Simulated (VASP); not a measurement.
# TiRuN2 (P3m1) in VASP: further runs

One crystal, TiRuN2, is run at these levels: PBE; tasks: relaxation of cell and atoms.

Everything below comes from runs of VASP 6.6.1. Logs are shortened: lines on timing, memory, paths and dates and some standing lists are left out, and cuts for length are marked.

### Step 1. Starting point

Symmetry: P3m1, No. 156, trigonal system. Conventional cell: a = 3.067 Å, b = 3.067 Å, c = 5.286 Å, α = 90.00°, β = 90.00°, γ = 120.00°. Ti (site symmetry 3m) has 6 N at 2.00 to 2.24 Å as nearest neighbours. Ru (site symmetry 3m) has 4 N at 2.02 Å as nearest neighbours. N (site symmetry 3m) is surrounded by 3 Ti at 2.00 Å and 1 Ru at 2.02 Å. N (site symmetry 3m) is surrounded by 3 Ru at 2.02 Å and 3 Ti at 2.24 Å.

The cell was built by a generator and needn't be a form met in nature.

### Step 2. Relaxation of cell and atoms, PBE

The input, INCAR:

```
SYSTEM = TiRuN2
ALGO     = Normal         ! electronic algorithm
EDIFF    = 1E-6           ! SCF threshold, eV
EDIFFG   = -0.01          ! ionic threshold
ENCUT    = 520            ! plane-wave cutoff, eV
GGA      = PE             ! functional
IBRION   = 2              ! ionic algorithm
ISIF     = 3              ! what is computed and relaxed
ISMEAR   = 0              ! smearing method
KPAR     = 4            
LASPH    = .TRUE.         ! aspherical terms in the spheres
LCHARG   = .FALSE.        ! write CHGCAR
LREAL    = .FALSE.        ! projectors in reciprocal space
LWAVE    = .FALSE.        ! write WAVECAR
NELM     = 120            ! most SCF steps
NSW      = 90             ! ionic steps
PREC     = Accurate       ! precision mode
SIGMA    = 0.1            ! smearing width, eV
```

The input, KPOINTS:

```
k-points
0
G
  12 12 6
  0 0 0
```

The input, POSCAR:

```
TiRuN2
1.0
    3.0670817600      0.0000000000      0.0000000000
   -1.5335408800      2.6561707200      0.0000000000
    0.0000000000      0.0000000000      5.2860000000
Ti Ru N
1 1 2
Direct
    0.0000000000      0.0000000000      0.9610291300
    0.3333333300      0.6666666700      0.4038970900
    0.3333333300      0.6666666700      0.7869844900
    0.6666666700      0.3333333300      0.2202043100
```

Potentials or basis: VASP PAW PBE potentials, release 64 (Ti_sv, Ru_pv, N).

On the command line:

```
cat potpaw_PBE.64/Ti_sv/POTCAR potpaw_PBE.64/Ru_pv/POTCAR potpaw_PBE.64/N/POTCAR > POTCAR
mpirun -np 4 vasp_std > vasp.out
```

OUTCAR:

```text
SYSTEM = TiRuN2
   EDIFF = 1E-6
   EDIFFG = -0.01
   ENCUT = 520
   GGA = PE
   IBRION = 2
   ISIF = 3
   ISMEAR = 0
   LASPH = .TRUE.
   LREAL = .FALSE.
   NELM = 120
   NSW = 90
   PREC = Accurate

 ion  position               nearest neighbor table
   1  0.000  0.000  0.961-   3 2.00   3 2.00   3 2.00   4 2.24   4 2.24   4 2.24   2 2.94   2 2.94
                             2 2.94
   2  0.333  0.667  0.404-   4 2.02   4 2.02   4 2.02   3 2.02   1 2.94   1 2.94   1 2.94
   3  0.333  0.667  0.787-   1 2.00   1 2.00   1 2.00   2 2.02
   4  0.667  0.333  0.220-   2 2.02   2 2.02   2 2.02   1 2.24   1 2.24   1 2.24

  LATTYP: Found a hexagonal cell.
 ALAT       =     3.0670817600
 C/A-ratio  =     1.7234623703

  Lattice vectors:

 A1 = (   3.0670817600,   0.0000000000,   0.0000000000)
 A2 = (  -1.5335408800,   2.6561707200,   0.0000000000)
 A3 = (   0.0000000000,   0.0000000000,   5.2860000000)

Analysis of symmetry for initial positions (statically):
=====================================================================
 Subroutine PRICEL returns:
 Original cell was already a primitive cell.

 Routine SETGRP: Setting up the symmetry group for a
 hexagonal supercell.

 Subroutine GETGRP returns: Found  6 space group operations
 (whereof  6 operations were pure point group operations)
 out of a pool of 24 trial point group operations.

The static configuration has the point symmetry C_3v.

Analysis of symmetry for dynamics (positions and initial velocities):
=====================================================================
 Subroutine PRICEL returns:
 Original cell was already a primitive cell.

 Routine SETGRP: Setting up the symmetry group for a
 hexagonal supercell.

 Subroutine GETGRP returns: Found  6 space group operations
 (whereof  6 operations were pure point group operations)
 out of a pool of 24 trial point group operations.

The dynamic configuration has the point symmetry C_3v.

 Subroutine INISYM returns: Found  6 space group operations
 (whereof  6 operations are pure point group operations),
 and found     1 'primitive' translations

----------------------------------------------------------------------------------------

                                     Primitive cell

  volume of cell :      43.0634

  direct lattice vectors                    reciprocal lattice vectors
     3.067081760  0.000000000  0.000000000     0.326042824  0.188240912  0.000000000
    -1.533540880  2.656170720  0.000000000     0.000000000  0.376481825  0.000000000
     0.000000000  0.000000000  5.286000000     0.000000000  0.000000000  0.189178963

  length of vectors
     3.067081760  3.067081760  5.286000000     0.376481825  0.376481825  0.189178963

  position of ions in fractional coordinates (direct lattice)
     0.000000000  0.000000000  0.961029130
     0.333333330  0.666666670  0.403897090
     0.333333330  0.666666670  0.786984490
     0.666666670  0.333333330  0.220204310

  ion indices of the primitive-cell ions
   primitive index   ion index
                 1           1
                 2           2
                 3           3
                 4           4

----------------------------------------------------------------------------------------

 KPOINTS: k-points

Automatic generation of k-mesh.
 Grid dimensions read from file:
 generate k-points for:   12   12    6

 Generating k-lattice:

  Cartesian coordinates                     Fractional coordinates (reciprocal lattice)
     0.027170235  0.015686743  0.000000000     0.083333333  0.000000000  0.000000000
     0.000000000  0.031373485  0.000000000     0.000000000  0.083333333  0.000000000
     0.000000000  0.000000000  0.031529827     0.000000000  0.000000000  0.166666667

  Length of vectors
     0.031373485  0.031373485  0.031529827

  Shift w.r.t. Gamma in fractional coordinates (k-lattice)
     0.000000000  0.000000000  0.000000000

 Subroutine IBZKPT returns following result:
 ===========================================

 Found    100 irreducible k-points:

 Following reciprocal coordinates:
            Coordinates               Weight
  0.000000  0.000000  0.000000      1.000000
  0.083333  0.000000  0.000000      6.000000
  0.166667  0.000000  0.000000      6.000000
  0.250000 -0.000000  0.000000      6.000000
  0.333333 -0.000000  0.000000      6.000000
  0.416667 -0.000000  0.000000      6.000000
[... 16 lines left out ...]
  0.166667  0.000000  0.166667      6.000000
  0.000000  0.166667  0.166667      6.000000
 [... further k-points ...]
   k-points           NKPTS =    100   k-points in BZ     NKDIM =    100   number of bands    NBANDS=     22
   number of dos      NEDOS =    301   number of ions     NIONS =      4
   total plane-waves  NPLWV =  23040
   dimension x,y,z NGX =    24 NGY =   24 NGZ =   40
   dimension x,y,z NGXF=    48 NGYF=   48 NGZF=   80
   ions per type =               1   1   2
   NGX,Y,Z   is equivalent  to a cutoff of  13.01, 13.01, 12.58 a.u.
   NGXF,Y,Z  is equivalent  to a cutoff of  26.02, 26.02, 25.16 a.u.
 SYSTEM =  TiRuN2
   PREC   = accura    normal or accurate (medium, high low for compatibility)
   ISTART =      0    job   : 0-new  1-cont  2-samecut
   ICHARG =      2    charge: 1-file 2-atom 10-const
   ISPIN  =      1    spin polarized calculation?
   LNONCOLLINEAR =      F non collinear calculations
   LSORBIT =      F    spin-orbit coupling
   LASPH  =      T    aspherical Exc in radial PAW
   ENCUT  =  520.0 eV  38.22 Ry    6.18 a.u.   5.70  5.70  9.83*2*pi/ulx,y,z
   NELM   =    120;   NELMIN=  2; NELMDL= -5     # of ELM steps
   EDIFF  = 0.1E-05   stopping-criterion for ELM
   LREAL  =      F    real-space projection
   EDIFFG = -.1E-01   stopping-criterion for IOM
   NSW    =     90    number of steps for IOM
   IBRION =      2    ionic relax: 0-MD 1-quasi-New 2-CG
   NFREE  =      1    steps in history (QN), initial steepest desc. (CG)
   ISIF   =      3    stress and relaxation
   ISYM   =      2    0-nonsym 1-usesym 2-fastsym
   POTIM  = 0.5000    time-step for ionic-motion
   TEBEG  =    0.0;   TEEND  =   0.0 temperature during run
   PSTRESS=    0.0 pullay stress
   NELECT =      36.0000    total number of electrons
   NUPDOWN=      -1.0000    fix difference up-down
   EMIN   =  10.00;   EMAX   =-10.00  energy-range for DOS
   EFERMI =   0.00;   METHOD = LEGACY
   ISMEAR =     0;   SIGMA  =   0.10  broadening in eV -4-tet -1-fermi 0-gaus
   EFERMI_NEDOS =   21; number of points for ismear=-14 and -15
   IALGO  =     38    algorithm
   IMIX   =      4    mixing-type and parameters
     AMIX     =   0.40;   BMIX     =  1.00
     AMIX_MAG =   1.60;   BMIX_MAG =  1.00
  volume/ion in A,a.u.               =      10.77        72.65
  Fermi-wavevector in a.u.,A,eV,Ry     =   1.542196  2.914327 32.359657  2.378368
  Thomas-Fermi vector in A             =   2.648035
   LORBIT       =      0    0 simple, 1 ext, 2 COOP (PROOUT), +10 PAW based schemes
   GGA     = PE    functional components
   LHFCALC =     F    Hartree Fock is set to
   AEXX    =    0.0000 exact exchange contribution
   IVDW    =     0    specifies the selected vdW correction
   LEPSILON=     F    determine dielectric tensor
   LRPA    =     F    only Hartree local field effects (RPA)
 conjugate gradient relaxation of ions
 non-spin polarized calculation
 Gauss-broadening in eV      SIGMA  =   0.10
  energy-cutoff  :      520.00
  volume of cell :       43.06
 maximum number of plane-waves:      1184
 NGX is ok and might be reduce to    24
   NGX = 11   NGY = 11   NGZ = 19

--------------------------------------- Ionic step        1  -------------------------------------------

 number of electron      35.9999991 magnetization

 Free energy of the ion-electron system (eV)
  ---------------------------------------------------
  ext. energy  EPLUGINS =         0.00000000
  ---------------------------------------------------
  free energy    TOTEN  =       -36.10138106 eV

  energy without entropy =      -36.09373100  energy(sigma->0) =      -36.09755603

------------------------ aborting loop because EDIFF is reached ----------------------------------------

  FORCE on cell =-STRESS in cart. coord.  units (eV):
  Direction    XX          YY          ZZ          XY          YZ          ZX
  --------------------------------------------------------------------------------------
  -------------------------------------------------------------------------------------
  Total        0.3980270      0.3980270     -0.5032857     -0.0000000      0.0000000      0.0000000
  in kB       14.8086197     14.8086197    -18.7247780     -0.0000000      0.0000000      0.0000000
  external PRESSURE =       3.6308204 kB  Pullay stress =       0.0000000 kB
[... 251 lines left out ...]
  energy  without entropy=      -36.1013895666  energy(sigma->0) =      -36.10507946

--------------------------------------- Ionic step        8  -------------------------------------------

 number of electron      35.9999986 magnetization

 Free energy of the ion-electron system (eV)
  ---------------------------------------------------
  ext. energy  EPLUGINS =         0.00000000
  ---------------------------------------------------
  free energy    TOTEN  =       -36.10881385 eV

  energy without entropy =      -36.10145879  energy(sigma->0) =      -36.10513632

 E-fermi :  10.0580     XC(G=0): -12.6340

 val. band max:       10.0563336134   @ k =   0.4167   0.1667   0.0000
 cond. band min:      10.0615863854   @ k =   0.3333   0.1667   0.1667
 fundamental gap:      0.0052527720
 Fermi energy:        10.0579605521

 k-point     1 :       0.0000    0.0000    0.0000
  band No.  band energies     occupation
      1     -47.8309      2.00000
      2     -33.6291      2.00000
      3     -33.3194      2.00000
      4     -33.3194      2.00000
      5     -24.1683      2.00000
      6     -23.9096      2.00000
[... 574 lines left out ...]
      6     -24.0066      2.00000
[... 14 lines left out ...]
     21      11.5838      0.00000
     22      11.7997      0.00000

 [... further k-points ...]

------------------------ aborting loop because EDIFF is reached ----------------------------------------

  FORCE on cell =-STRESS in cart. coord.  units (eV):
  Direction    XX          YY          ZZ          XY          YZ          ZX
  --------------------------------------------------------------------------------------
  -------------------------------------------------------------------------------------
  Total        0.0000658      0.0000658      0.0063309      0.0000000      0.0000000     -0.0000000
  in kB        0.0024399      0.0024399      0.2345992      0.0000000      0.0000000     -0.0000000
  external PRESSURE =       0.0798263 kB  Pullay stress =       0.0000000 kB
[... 19 lines left out ...]
  FREE ENERGIE OF THE ION-ELECTRON SYSTEM (eV)
  ---------------------------------------------------
  free  energy   TOTEN  =       -36.1088138533 eV

  energy  without entropy=      -36.1014587892  energy(sigma->0) =      -36.10513632

 reached required accuracy - stopping structural energy minimisation
```

Wall time 2.6 min (4 MPI ranks of Intel Xeon Platinum 8259CL at 2.50GHz (Skylake/Cascade Lake), shared host); peak memory 0.24 GiB.

What came out:

```yaml
Free_energy: -36.1088 eV
Relaxed_volume: 10.81 Å³/atom
Relaxed_cell: a = 3.091 Å, b = 3.091 Å, c = 5.225 Å, α = 90.00°, β = 90.00°, γ = 120.00°
Space_group_after_relaxing_to_0.05_Å: P3m1 (No. 156)
Energy_gained_by_relaxing: 1.9 meV/atom
Ionic_steps: 8
Pressure_after_relaxing: 0.0 GPa
Largest_force_after_relaxing: 0.007 eV/Å
Band_gap_on_the_k_mesh: none (metal or under the smearing width)
```

Forces on the atoms (eV/Å):
```
Ti   0.000  0.000  0.007
Ru   0.000  0.000  0.005
N    0.000  0.000 -0.005
N    0.000  0.000 -0.007
```

Step by step:
```csv
step,energy change (eV),largest force (eV/Å),pressure (GPa),volume (Å³)
1,0.0000,0.1125,0.36,43.06
2,-0.0051,0.1733,-0.32,43.21
3,-0.0056,0.2243,-0.56,43.28
4,-0.0065,0.0938,0.94,43.12
5,-0.0072,0.0505,0.39,43.18
6,-0.0073,0.0323,-0.35,43.32
7,-0.0074,0.0327,-0.08,43.25
8,-0.0074,0.0071,0.01,43.24
```

Final structure:
```cif
data_structure
_symmetry_space_group_name_H-M 'P 1'
_symmetry_Int_Tables_number 1
_cell_length_a 3.0911
_cell_length_b 3.0911
_cell_length_c 5.2252
_cell_angle_alpha 90.000
_cell_angle_beta 90.000
_cell_angle_gamma 120.000
_cell_volume 43.24
loop_
_atom_site_label
_atom_site_type_symbol
_atom_site_fract_x
_atom_site_fract_y
_atom_site_fract_z
_atom_site_occupancy
Ti1 Ti 0.00000 0.00000 0.96129 1
Ru1 Ru 0.33333 0.66667 0.40102 1
N1 N 0.33333 0.66667 0.78705 1
N2 N 0.66667 0.33333 0.22276 1
```

(Part 1 of 2 ends here.)
